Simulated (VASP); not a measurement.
These are HSE06 screened hybrid, VASP's PBE PAW potentials (set 64) (plane waves; VASP) values and carry that method's errors.

The input files of a VASP run:

File KPOINTS:
```
Automatic mesh
0
Gamma
1 1 1
0 0 0
```

POSCAR:
```
Ga32As31Si
11.522210
  1.0000000366   0.0000000000   0.0000000000
  0.0000000000   1.0000000366   0.0000000000
  0.0000000000   0.0000000000   1.0000000366
Ga As Si
32 31 1
Cart
  0.5007443998   0.0005305002   0.0007386854
  0.7499434187   0.2499307042   0.0011635769
  0.7500132371   0.0009333210   0.2498899743
  0.9998803550   0.0000857932   0.0001116572
  0.2507500163   0.2508095495   0.0008282950
  0.4998710784   0.4998369846   0.0012048130
  0.7493310521   0.7494389374   0.0006629882
  0.2500856135   0.0000484226   0.2504067291
  0.5044389762   0.2541611468   0.2558694588
  0.7450809469   0.4951116760   0.2550724208
  0.5000137762   0.0004223195   0.5003188912
  0.7463003451   0.2540666528   0.4968111178
  0.7494298461   0.0001575459   0.7498714207
  0.9994130144   0.4993153704   0.0007112254
  0.2501103341   0.7498576231   0.0001023370
  0.9990322427   0.2499669914   0.2499774236
  0.2511822279   0.5000001952   0.2498967597
  0.4999100557   0.7488445688   0.2501202474
  0.9995699246   0.0003075286   0.4993175732
  0.2503484875   0.2498662427   0.5001849727
  0.5039274499   0.4955155553   0.4968572844
  0.7501086944   0.7491223044   0.5000145484
  0.2501352107   0.0000520931   0.7499232992
  0.4999823333   0.2497224099   0.7495963834
  0.7500650435   0.5001898052   0.7494711735
  0.9995436299   0.7494854055   0.2506626401
  0.9992895032   0.5002103292   0.4999741776
  0.2505718957   0.7494365194   0.4992277065
  0.9998808083   0.2505349165   0.7501004295
  0.2500544564   0.4995573122   0.7500155224
  0.5006320746   0.7496858576   0.7499442553
  0.9999214508   0.7499067026   0.7498975980
  0.6241291686   0.1254910371   0.1256507830
  0.8744945854   0.3757227517   0.1255160471
  0.8747629486   0.1252367684   0.3757964540
  0.1249861593   0.1251020376   0.1250010674
  0.3756335774   0.3740058713   0.1257907557
  0.6257096023   0.6245132850   0.1254804348
  0.8749815147   0.8749632539   0.1250882148
  0.3749226064   0.1248599582   0.3745945423
  0.8746720316   0.6246707429   0.3742766260
  0.6257134668   0.1249875675   0.6250756891
  0.8751671405   0.3744404115   0.6251937997
  0.8749015519   0.1250250528   0.8751206513
  0.1250172144   0.6249061250   0.1251065867
  0.3750977626   0.8749075674   0.1250758141
  0.1249887305   0.3750755733   0.3748902916
  0.3753826835   0.6245103532   0.3759194670
  0.6250323496   0.8749236473   0.3749544293
  0.1248268071   0.1248920230   0.6251029070
  0.3748181046   0.3754562085   0.6252794259
  0.6243216024   0.6249557412   0.6250555533
  0.8749673016   0.8750208583   0.6249752228
  0.3749839313   0.1249534488   0.8752481825
  0.6249931970   0.3750005425   0.8751788344
  0.8750310340   0.6250058651   0.8751844965
  0.1249540959   0.8748561185   0.3750979615
  0.1250822875   0.6250550013   0.6249599189
  0.3749703179   0.8747987524   0.6250966667
  0.1250431778   0.3749941068   0.8754230119
  0.3750649210   0.6248937699   0.8751381390
  0.6249942249   0.8750021274   0.8753020967
  0.1250106998   0.8750143798   0.8749924926
  0.6249996214   0.3747977920   0.3767708754
```

### INCAR
```
! general
SYSTEM  =Ga32As31Si
PREC    =Normal
ENCUT   =400
LREAL   =Auto
LASPH   =.True.
ISYM    =0
NELECT  =257.0

! electronic loop
EDIFF   =1E-5
NELM    =50
NELMIN  =4
ALGO    =Normal
LMAXMIX =4

! smearing
ISMEAR  =0
SIGMA   =0.05

! functional
GGA     =PE
LHFCALC =.True.
AEXX    =0.25
HFSCREEN=0.2
PRECFOCK=Fast

! spin
ISPIN   =2
MAGMOM  =64*0.0156
NUPDOWN =1

! ions
ISIF    =0

! output
LWAVE   =.False.
LCHARG  =.False.
LORBIT  =10
```

POTCAR, in this order: Ga As Si (PBE.64 set). Program: vasp_gam. Read from the step before: WAVECAR.

Output

**OUTCAR**
```
 ion  position               nearest neighbor table
   1  0.501  0.001  0.001-  33 2.48  62 2.50  46 2.50  54 2.50
   2  0.750  0.250  0.001-  34 2.49  33 2.49  44 2.50  55 2.50
   3  0.750  0.001  0.250-  33 2.49  35 2.49  39 2.50  49 2.50
   4  1.000  0.000  0.000-  44 2.49  39 2.49  36 2.49  63 2.50
   5  0.251  0.251  0.001-  37 2.48  60 2.50  36 2.50  54 2.50
   6  0.500  0.500  0.001-  37 2.49  38 2.49  61 2.50  55 2.50
   7  0.749  0.749  0.001-  38 2.48  62 2.50  39 2.50  56 2.50
   8  0.250  0.000  0.250-  40 2.49  57 2.49  46 2.50  36 2.50
   9  0.504  0.254  0.256-  64 2.41  40 2.51  33 2.52  37 2.52
  10  0.745  0.495  0.255-  64 2.41  34 2.52  38 2.52  41 2.52
  11  0.500  0.000  0.500-  42 2.49  40 2.50  59 2.50  49 2.50
  12  0.746  0.254  0.497-  64 2.41  43 2.51  42 2.52  35 2.52
  13  0.749  0.000  0.750-  42 2.48  62 2.49  53 2.50  44 2.50
  14  0.999  0.499  0.001-  34 2.48  60 2.50  45 2.50  56 2.50
  15  0.250  0.750  0.000-  61 2.49  46 2.49  45 2.49  63 2.50
  16  0.999  0.250  0.250-  34 2.49  35 2.49  36 2.50  47 2.50
  17  0.251  0.500  0.250-  37 2.49  48 2.49  45 2.50  47 2.50
  18  0.500  0.749  0.250-  48 2.49  38 2.49  46 2.50  49 2.50
  19  1.000  0.000  0.499-  35 2.48  57 2.50  53 2.50  50 2.50
  20  0.250  0.250  0.500-  51 2.50  40 2.50  50 2.50  47 2.50
  21  0.504  0.496  0.497-  64 2.41  51 2.51  52 2.52  48 2.52
  22  0.750  0.749  0.500-  41 2.49  52 2.49  53 2.50  49 2.50
  23  0.250  0.000  0.750-  59 2.49  50 2.49  54 2.50  63 2.50
  24  0.500  0.250  0.750-  42 2.49  51 2.50  54 2.50  55 2.50
  25  0.750  0.500  0.749-  52 2.49  43 2.50  56 2.50  55 2.50
  26  1.000  0.749  0.251-  41 2.48  57 2.50  45 2.50  39 2.50
  27  0.999  0.500  0.500-  41 2.49  43 2.50  58 2.50  47 2.50
  28  0.251  0.749  0.499-  48 2.48  57 2.50  58 2.50  59 2.50
  29  1.000  0.251  0.750-  43 2.48  60 2.49  44 2.50  50 2.50
  30  0.250  0.500  0.750-  51 2.49  60 2.49  61 2.50  58 2.50
  31  0.501  0.750  0.750-  52 2.48  62 2.49  61 2.50  59 2.50
  32  1.000  0.750  0.750-  58 2.49  53 2.49  56 2.50  63 2.50
  33  0.624  0.125  0.126-   1 2.48   3 2.49   2 2.49   9 2.52
  34  0.874  0.376  0.126-  14 2.48   2 2.49  16 2.49  10 2.52
  35  0.875  0.125  0.376-  19 2.48  16 2.49   3 2.49  12 2.52
  36  0.125  0.125  0.125-   4 2.49   8 2.50   5 2.50  16 2.50
  37  0.376  0.374  0.126-   5 2.48  17 2.49   6 2.49   9 2.52
  38  0.626  0.625  0.125-   7 2.48  18 2.49   6 2.49  10 2.52
  39  0.875  0.875  0.125-   4 2.49   7 2.50  26 2.50   3 2.50
...
```

### OSZICAR
```
       N       E                     dE             d eps       ncg     rms          rms(c)
DAV:   1    -0.306030143853E+03   -0.30603E+03   -0.22084E+01   648   0.125E+01    0.138E+01
DAV:   2    -0.306157385860E+03   -0.12724E+00   -0.54642E-01   702   0.113E+00    0.919E+00
DAV:   3    -0.306105768919E+03    0.51617E-01   -0.30321E-02   729   0.304E-01    0.539E+00
DAV:   4    -0.306086363706E+03    0.19405E-01   -0.13480E-02   729   0.192E-01    0.306E+00
DAV:   5    -0.306080243078E+03    0.61206E-02   -0.41400E-03   729   0.103E-01    0.172E+00
DAV:   6    -0.306078137899E+03    0.21052E-02   -0.91792E-04   711   0.545E-02    0.960E-01
DAV:   7    -0.306077406899E+03    0.73100E-03   -0.27356E-04   693   0.324E-02    0.530E-01
DAV:   8    -0.306077173280E+03    0.23362E-03   -0.10214E-04   711   0.203E-02    0.289E-01
DAV:   9    -0.306077106881E+03    0.66398E-04   -0.33890E-05   567   0.120E-02    0.156E-01
DAV:  10    -0.306077092152E+03    0.14730E-04   -0.11956E-05   369   0.757E-03    0.853E-02
DAV:  11    -0.306077091794E+03    0.35822E-06   -0.48276E-06   360   0.464E-03
   1 F= -.30607709E+03 E0= -.30607709E+03  d E =-.820212E-12  mag=     1.0000
```

### OUTCAR
```
------------------------ aborting loop because EDIFF is reached ----------------------------------------
  volume of cell :     1529.70
      direct lattice vectors                 reciprocal lattice vectors
    11.522210422  0.000000000  0.000000000     0.086788903  0.000000000  0.000000000
     0.000000000 11.522210422  0.000000000     0.000000000  0.086788903  0.000000000
     0.000000000  0.000000000 11.522210422     0.000000000  0.000000000  0.086788903
  FREE ENERGIE OF THE ION-ELECTRON SYSTEM (eV)
  ---------------------------------------------------
  free  energy   TOTEN  =      -306.0770917936 eV

  energy  without entropy=     -306.0770917936  energy(sigma->0) =     -306.07709179

  exchange ACFDT corr.  =         0.00000000  see jH, gK, PRB 81, 115126

 total charge

# of ion       s       p       d       tot
------------------------------------------
    1        1.096   1.190   0.138   2.424
    2        1.101   1.184   0.136   2.422
    3        1.101   1.184   0.136   2.421
    4        1.101   1.188   0.137   2.425
    5        1.096   1.190   0.138   2.424
    6        1.101   1.184   0.136   2.422
    7        1.096   1.190   0.137   2.424
    8        1.096   1.190   0.137   2.424
    9        1.118   1.217   0.128   2.463
   10        1.118   1.216   0.128   2.462
   11        1.101   1.183   0.136   2.421
   12        1.117   1.222   0.129   2.468
   13        1.096   1.191   0.138   2.425
   14        1.096   1.190   0.138   2.424
   15        1.101   1.187   0.137   2.425
   16        1.101   1.184   0.136   2.422
   17        1.101   1.184   0.136   2.422
   18        1.101   1.184   0.136   2.421
   19        1.096   1.191   0.138   2.425
   20        1.101   1.183   0.136   2.421
   21        1.117   1.222   0.129   2.467
   22        1.101   1.184   0.136   2.421
   23        1.101   1.187   0.137   2.425
   24        1.101   1.184   0.136   2.421
   25        1.101   1.184   0.136   2.421
   26        1.096   1.190   0.138   2.424
   27        1.101   1.184   0.136   2.421
   28        1.096   1.191   0.138   2.425
   29        1.096   1.191   0.138   2.425
   30        1.096   1.191   0.138   2.425
   31        1.096   1.191   0.138   2.425
   32        1.101   1.187   0.137   2.425
   33        1.221   1.627   0.026   2.873
   34        1.220   1.627   0.026   2.873
   35        1.221   1.627   0.026   2.873
   36        1.221   1.626   0.025   2.873
   37        1.221   1.628   0.026   2.874
   38        1.221   1.627   0.026   2.873
   39        1.221   1.626   0.025   2.873
   40        1.220   1.627   0.026   2.873
   41        1.220   1.627   0.026   2.873
   42        1.220   1.627   0.026   2.873
   43        1.220   1.627   0.026   2.873
   44        1.221   1.626   0.025   2.873
   45        1.221   1.626   0.025   2.872
   46        1.221   1.626   0.025   2.873
   47        1.225   1.621   0.025   2.871
   48        1.221   1.628   0.026   2.874
   49        1.225   1.621   0.025   2.871
   50        1.221   1.627   0.025   2.873
   51        1.220   1.627   0.026   2.873
   52        1.220   1.627   0.026   2.873
   53        1.221   1.626   0.025   2.873
   54        1.221   1.626   0.025   2.873
   55        1.225   1.621   0.025   2.871
   56        1.221   1.626   0.025   2.873
   57        1.218   1.631   0.026   2.875
   58        1.221   1.626   0.025   2.873
   59        1.221   1.627   0.025   2.873
   60        1.218   1.631   0.026   2.875
   61        1.221   1.626   0.025   2.873
   62        1.218   1.631   0.026   2.874
   63        1.224   1.625   0.025   2.875
   64        0.762   0.967   0.000   1.729
--------------------------------------------------
tot         73.859  89.509   5.135 168.502

 magnetization (x)

# of ion       s       p       d       tot
------------------------------------------
    1        0.012   0.000  -0.000   0.013
    2        0.021   0.001  -0.000   0.021
    3        0.021   0.001  -0.000   0.022
    4        0.020   0.001  -0.000   0.020
    5        0.013   0.000  -0.000   0.013
    6        0.021   0.001  -0.000   0.022
    7        0.013   0.000  -0.000   0.013
    8        0.012   0.000  -0.000   0.013
    9        0.010   0.002  -0.000   0.012
   10        0.010   0.002  -0.000   0.012
   11        0.021   0.001  -0.000   0.022
   12        0.010   0.002  -0.000   0.012
   13        0.012   0.000  -0.000   0.013
   14        0.012   0.000  -0.000   0.013
   15        0.020   0.001  -0.000   0.020
   16        0.021   0.001  -0.000   0.022
   17        0.021   0.001  -0.000   0.022
   18        0.021   0.001  -0.000   0.022
   19        0.012   0.000  -0.000   0.013
   20        0.021   0.001  -0.000   0.022
   21        0.010   0.002  -0.000   0.012
...
```
(Selected blocks of OUTCAR.)

The cell is charged, with a uniform compensating background. The supercell is sampled at Γ alone, which is coarse: total energies, pressure and levels can be off, energies of defects by several tenths of an eV.

The cell is a supercell with a defect, built from GaAs (zinc blende): Si_As, charge -2. The unpaired electron isn't bound to the defect: its moment is spread thinly over the whole cell, as for an electron in the conduction band. The run thus describes Si_As at charge -1 plus a band electron, not a localized -2 state. The cell's shape comes from a PBE relaxation.
